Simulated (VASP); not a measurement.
# LaTiO3 (Pm-3m) in VASP: single point with r2SCAN+U

Aim: the single point of LaTiO3 with r2SCAN+U.

Program: VASP 6.6.1. These are calculated values, not measurements. Logs are shortened: lines on timing, memory, paths and dates and some standing lists are left out, and cuts for length are marked.

## Step 1: The structure

It takes space group Pm-3m (No. 221, cubic). Conventional cell: a = 3.920 Å, b = 3.920 Å, c = 3.920 Å, α = 90.00°, β = 90.00°, γ = 90.00°. La (site symmetry m-3m) has 12 O at 2.77 Å as nearest neighbours. Around Ti (site symmetry m-3m) lie 6 O at 1.96 Å. O (site symmetry 4/mmm) is surrounded by 2 Ti at 1.96 Å.

Measurements of this composition are mostly on another form, of space group No. 62.

## Step 2: Single point, r2SCAN+U, collinear spin, typed start

The input, POSCAR:

```
LaTiO3
1.0
    3.9200046000      0.0000000000      0.0000000000
    0.0000000000      3.9200046000      0.0000000000
    0.0000000000      0.0000000000      3.9200046000
La Ti O
1 1 3
Direct
    0.0000000000      0.0000000000      0.0000000000
    0.5000000000      0.5000000000      0.5000000000
    0.0000000000      0.5000000000      0.5000000000
    0.5000000000      0.5000000000      0.0000000000
    0.5000000000      0.0000000000      0.5000000000
```

The input, INCAR.step1:

```
SYSTEM = LaTiO3
PREC = Accurate
ENCUT = 520
ISMEAR = 0
SIGMA = 0.05
LREAL = .FALSE.
LASPH = .TRUE.
NELM = 150
ISPIN = 2
MAGMOM = 0 1 0 0 0
LMAXMIX = 6
LDAU = .TRUE.
LDAUTYPE = 2
LDAUL = -1 2 -1
LDAUU = 0 2 0
LDAUJ = 0 0 0
NBANDS = 32
GGA = PE
ALGO = Normal
EDIFF = 1E-4
LWAVE = .TRUE.
LCHARG = .FALSE.
```

The input, INCAR.step2:

```
SYSTEM = LaTiO3
PREC = Accurate
ENCUT = 520
EDIFF = 1E-6
ISMEAR = 0
SIGMA = 0.05
LREAL = .FALSE.
LASPH = .TRUE.
NELM = 150
ALGO = Normal
ISIF = 2
LWAVE = .FALSE.
LCHARG = .FALSE.
ISPIN = 2
MAGMOM = 0 1 0 0 0
LORBIT = 11
LMAXMIX = 6
LDAU = .TRUE.
LDAUTYPE = 2
LDAUL = -1 2 -1
LDAUU = 0 2 0
LDAUJ = 0 0 0
LDAUPRINT = 1
METAGGA = R2SCAN
LMIXTAU = .TRUE.
NBANDS = 32
ISTART = 1
```

The input, KPOINTS:

```
Automatic mesh
0
G
  5 5 5
  0 0 0
```

Potentials or basis: VASP PAW PBE potentials, release 64 (La, Ti_sv, O).

Run with:

```bash
cat potpaw_PBE.64/La/POTCAR potpaw_PBE.64/Ti_sv/POTCAR potpaw_PBE.64/O/POTCAR > POTCAR
cp INCAR.step1 INCAR
mpirun -np 1 vasp_std > vasp.out
cp INCAR.step2 INCAR
mpirun -np 1 vasp_std > vasp.out
```

OUTCAR:

```text
SYSTEM = LaTiO3
   PREC = Accurate
   ENCUT = 520
   EDIFF = 1E-6
   ISMEAR = 0
   LREAL = .FALSE.
   LASPH = .TRUE.
   NELM = 150
   ISIF = 2
   ISPIN = 2
   LORBIT = 11
   METAGGA = R2SCAN
   ISTART = 1

 ion  position               nearest neighbor table
   1  0.000  0.000  0.000-   3 2.77   4 2.77   5 2.77   3 2.77   5 2.77   3 2.77   4 2.77   3 2.77
                             4 2.77   5 2.77   5 2.77   4 2.77
   2  0.500  0.500  0.500-   3 1.96   4 1.96   5 1.96   4 1.96   5 1.96   3 1.96
   3  0.000  0.500  0.500-   2 1.96   2 1.96   1 2.77   1 2.77   1 2.77   1 2.77
   4  0.500  0.500  0.000-   2 1.96   2 1.96   1 2.77   1 2.77   1 2.77   1 2.77
   5  0.500  0.000  0.500-   2 1.96   2 1.96   1 2.77   1 2.77   1 2.77   1 2.77

  LATTYP: Found a simple cubic cell.
 ALAT       =     3.9200046000

  Lattice vectors:

 A1 = (   3.9200046000,   0.0000000000,   0.0000000000)
 A2 = (   0.0000000000,   3.9200046000,   0.0000000000)
 A3 = (   0.0000000000,   0.0000000000,   3.9200046000)

Analysis of symmetry for initial positions (statically):
=====================================================================
 Subroutine PRICEL returns:
 Original cell was already a primitive cell.

 Routine SETGRP: Setting up the symmetry group for a
 simple cubic supercell.

 Subroutine GETGRP returns: Found 48 space group operations
[... 9 lines left out ...]

 Routine SETGRP: Setting up the symmetry group for a
 simple cubic supercell.

 Subroutine GETGRP returns: Found 48 space group operations
 (whereof 48 operations were pure point group operations)
 out of a pool of 48 trial point group operations.

The dynamic configuration has the point symmetry O_h .

Analysis of structural, dynamic, and magnetic symmetry:
=====================================================================
 Subroutine PRICEL returns:
 Original cell was already a primitive cell.

 Routine SETGRP: Setting up the symmetry group for a
 simple cubic supercell.

 Subroutine GETGRP returns: Found 48 space group operations
 (whereof 48 operations were pure point group operations)
 out of a pool of 48 trial point group operations.

The overall configuration has the point symmetry O_h .

 Subroutine INISYM returns: Found 48 space group operations
[... 5 lines left out ...]
                                     Primitive cell

  volume of cell :      60.2365

  direct lattice vectors                    reciprocal lattice vectors
     3.920004600  0.000000000  0.000000000     0.255101741  0.000000000  0.000000000
     0.000000000  3.920004600  0.000000000     0.000000000  0.255101741  0.000000000
     0.000000000  0.000000000  3.920004600     0.000000000  0.000000000  0.255101741

  length of vectors
     3.920004600  3.920004600  3.920004600     0.255101741  0.255101741  0.255101741

  position of ions in fractional coordinates (direct lattice)
     0.000000000  0.000000000  0.000000000
     0.500000000  0.500000000  0.500000000
     0.000000000  0.500000000  0.500000000
     0.500000000  0.500000000  0.000000000
     0.500000000  0.000000000  0.500000000

  ion indices of the primitive-cell ions
   primitive index   ion index
                 1           1
                 2           2
                 3           3
                 4           4
                 5           5

----------------------------------------------------------------------------------------

 KPOINTS: Automatic mesh

[... 68 lines left out ...]
   EFERMI_NEDOS =   21; number of points for ismear=-14 and -15
   IALGO  =     38    algorithm
   IMIX   =      4    mixing-type and parameters
     AMIX     =   0.40;   BMIX     =  1.00
     AMIX_MAG =   1.60;   BMIX_MAG =  1.00
  volume/ion in A,a.u.               =      12.05        81.30
  Fermi-wavevector in a.u.,A,eV,Ry     =   1.440068  2.721333 28.215689  2.073795
  Thomas-Fermi vector in A             =   2.558853
   LORBIT       =     11    0 simple, 1 ext, 2 COOP (PROOUT), +10 PAW based schemes
 LDA+U is selected, type is set to LDAUTYPE =  2
   angular momentum for each species LDAUL =    -1    2   -1
   U (eV)           for each species LDAUU =   0.0  2.0  0.0
   J (eV)           for each species LDAUJ =   0.0  0.0  0.0
   METAGGA = R2SCAN    functional components
   LHFCALC =     F    Hartree Fock is set to
   AEXX    =    0.0000 exact exchange contribution
   IVDW    =     0    specifies the selected vdW correction
   LEPSILON=     F    determine dielectric tensor
   LRPA    =     F    only Hartree local field effects (RPA)
 spin polarized calculation
 Gauss-broadening in eV      SIGMA  =   0.05
  energy-cutoff  :      520.00
  volume of cell :       60.24
 maximum number of plane-waves:      1647
 NGX is ok and might be reduce to    30
   NGX = 15   NGY = 15   NGZ = 15

atom =   2  type =  2  l = 2

 onsite density matrix

spin component  1

  0.0804  0.0000  0.0000  0.0000  0.0000
  0.0000  0.0804  0.0000  0.0000 -0.0000
  0.0000  0.0000  0.2069  0.0000 -0.0000
  0.0000  0.0000  0.0000  0.0804 -0.0000
  0.0000 -0.0000 -0.0000 -0.0000  0.2069

spin component  2

  0.2660  0.0000  0.0000  0.0000  0.0000
  0.0000  0.2660  0.0000 -0.0000 -0.0000
  0.0000  0.0000  0.2136  0.0000 -0.0000
  0.0000 -0.0000  0.0000  0.2660 -0.0000
  0.0000 -0.0000 -0.0000 -0.0000  0.2136

 occupancies and eigenvectors

  o =  0.0804  v =  0.0000  0.3350 -0.0000  0.9422  0.0000  0.0000  0.0000  0.0000  0.0000  0.0000      0.0000  0.0000  0.0000  0.0000  0.0000  0.0000  0.0000  0.0000  0.0000  0.0000
  o =  0.0804  v =  0.0000 -0.9422 -0.0000  0.3350  0.0000  0.0000  0.0000  0.0000  0.0000  0.0000      0.0000  0.0000  0.0000  0.0000  0.0000  0.0000  0.0000  0.0000  0.0000  0.0000
  o =  0.0804  v =  1.0000  0.0000  0.0000  0.0000  0.0000  0.0000  0.0000  0.0000  0.0000  0.0000      0.0000  0.0000  0.0000  0.0000  0.0000  0.0000  0.0000  0.0000  0.0000  0.0000
  o =  0.2069  v =  0.0000  0.0000  0.9999  0.0000  0.0136  0.0000  0.0000  0.0000  0.0000  0.0000      0.0000  0.0000  0.0000  0.0000  0.0000  0.0000  0.0000  0.0000  0.0000  0.0000
  o =  0.2069  v =  0.0000 -0.0000  0.0136  0.0000 -0.9999  0.0000  0.0000  0.0000  0.0000  0.0000      0.0000  0.0000  0.0000  0.0000  0.0000  0.0000  0.0000  0.0000  0.0000  0.0000
  o =  0.2136  v =  0.0000  0.0000  0.0000  0.0000  0.0000  0.0000  0.0000 -0.9999 -0.0000 -0.0117      0.0000  0.0000  0.0000  0.0000  0.0000  0.0000  0.0000  0.0000  0.0000  0.0000
  o =  0.2136  v =  0.0000  0.0000  0.0000  0.0000  0.0000  0.0000  0.0000 -0.0117 -0.0000  0.9999      0.0000  0.0000  0.0000  0.0000  0.0000  0.0000  0.0000  0.0000  0.0000  0.0000
  o =  0.2660  v =  0.0000  0.0000  0.0000  0.0000  0.0000  0.0000 -0.5024  0.0000 -0.8647 -0.0000      0.0000  0.0000  0.0000  0.0000  0.0000  0.0000  0.0000  0.0000  0.0000  0.0000
  o =  0.2660  v =  0.0000  0.0000  0.0000  0.0000  0.0000  0.0000  0.8647  0.0000 -0.5024 -0.0000      0.0000  0.0000  0.0000  0.0000  0.0000  0.0000  0.0000  0.0000  0.0000  0.0000
  o =  0.2660  v =  0.0000  0.0000  0.0000  0.0000  0.0000  1.0000  0.0000  0.0000  0.0000  0.0000      0.0000  0.0000  0.0000  0.0000  0.0000  0.0000  0.0000  0.0000  0.0000  0.0000

 number of electron      40.9999999 magnetization      -0.8006444

 Free energy of the ion-electron system (eV)
  ---------------------------------------------------
  ext. energy  EPLUGINS =         0.00000000
  ---------------------------------------------------
  free energy    TOTEN  =       -76.59571403 eV

  energy without entropy =      -76.59448409  energy(sigma->0) =      -76.59509906

 E-fermi :  11.2387     XC(G=0): -12.3857

 val. band max:       11.1933096674   @ k =   0.2000   0.2000   0.2000
 cond. band min:      11.2621279960   @ k =   0.4000   0.0000   0.0000
 fundamental gap:      0.0688183286
 Fermi energy:        11.2387382911

 spin component 1

 k-point     1 :       0.0000    0.0000    0.0000
  band No.  band energies     occupation
      1     -49.4931      1.00000
      2     -24.7849      1.00000
      3     -24.7849      1.00000
      4     -24.7848      1.00000
      5     -24.2872      1.00000
      6     -11.1065      1.00000
[... 339 lines left out ...]
     31      14.2378      0.00000
     32      14.2378      0.00000
 Fermi energy:        11.2387382911

 spin component 2

 k-point     1 :       0.0000    0.0000    0.0000
  band No.  band energies     occupation
      1     -50.2470      1.00000
      2     -25.5323      1.00000
      3     -25.5323      1.00000
      4     -25.5323      1.00000
      5     -24.3484      1.00000
      6     -11.1118      1.00000
[... 339 lines left out ...]
     31      13.5569      0.00000
     32      13.5570      0.00000

------------------------ aborting loop because EDIFF is reached ----------------------------------------

  FORCE on cell =-STRESS in cart. coord.  units (eV):
  Direction    XX          YY          ZZ          XY          YZ          ZX
  --------------------------------------------------------------------------------------
  -------------------------------------------------------------------------------------
  Total        2.0835778      2.0835778      2.0835778     -0.0000000      0.0000000     -0.0000000
  in kB       55.4192413     55.4192413     55.4192413     -0.0000000      0.0000000     -0.0000000
  external PRESSURE =      55.4192413 kB  Pullay stress =       0.0000000 kB

 VOLUME and BASIS-vectors are now :
 -----------------------------------------------------------------------------
  energy-cutoff  :      520.00
  volume of cell :       60.24
      direct lattice vectors                 reciprocal lattice vectors
     3.920004600  0.000000000  0.000000000     0.255101741  0.000000000  0.000000000
     0.000000000  3.920004600  0.000000000     0.000000000  0.255101741  0.000000000
     0.000000000  0.000000000  3.920004600     0.000000000  0.000000000  0.255101741

 POSITION                                       TOTAL-FORCE (eV/Angst)
 -----------------------------------------------------------------------------------
      0.00000      0.00000      0.00000         0.000000      0.000000      0.000000
      1.96000      1.96000      1.96000         0.000000      0.000000      0.000000
      0.00000      1.96000      1.96000         0.000000      0.000000      0.000000
      1.96000      1.96000      0.00000         0.000000      0.000000      0.000000
      1.96000      0.00000      1.96000         0.000000      0.000000      0.000000
 -----------------------------------------------------------------------------------
    total drift:                                0.000000      0.000000     -0.000000

  FREE ENERGIE OF THE ION-ELECTRON SYSTEM (eV)
  ---------------------------------------------------
  free  energy   TOTEN  =       -76.5957140330 eV

  energy  without entropy=      -76.5944840907  energy(sigma->0) =      -76.59509906

 total charge

# of ion       s       p       d       f       tot
--------------------------------------------------
    1        1.976   5.709   0.492   0.223   8.400
    2        2.214   6.299   1.849   0.000  10.361
    3        1.568   3.532   0.000   0.000   5.099
    4        1.568   3.532   0.000   0.000   5.099
    5        1.568   3.532   0.000   0.000   5.099
--------------------------------------------------
tot          8.893  22.603   2.341   0.223  34.059

 magnetization (x)

# of ion       s       p       d       f       tot
--------------------------------------------------
    1        0.001   0.001  -0.054  -0.071  -0.122
    2       -0.006  -0.006  -0.567   0.000  -0.579
    3        0.000   0.016   0.000   0.000   0.017
    4        0.000   0.016   0.000   0.000   0.017
    5        0.000   0.016   0.000   0.000   0.017
--------------------------------------------------
tot         -0.003   0.045  -0.621  -0.071  -0.650
```

It took 3.8 min on 1 thread of Intel Xeon Platinum 8375C at 2.90GHz (Ice Lake), shared host; peak memory 0.23 GiB.

Results:

```
Free energy                                           : -76.5957 eV
Pressure                                              : 5.5 GPa
Band gap on the k mesh                                : none (metal or under the smearing width)
Net moment                                            : -0.80 μB per cell
Site moments                                          : La -0.12; Ti -0.58; O +0.02 μB
Valence electrons inside the program's atomic spheres : La 8.40; Ti 10.36; O 5.10
```

Eigenvalues of the final occupation matrices:
```tsv
site	spin	trace	eigenvalues
site 2 d	1	0.66	0.08 0.08 0.08 0.21 0.21
site 2 d	2	1.23	0.21 0.21 0.27 0.27 0.27
```

Caveat: the PAW data sets were made with another functional, which shifts forces and pressure a little.
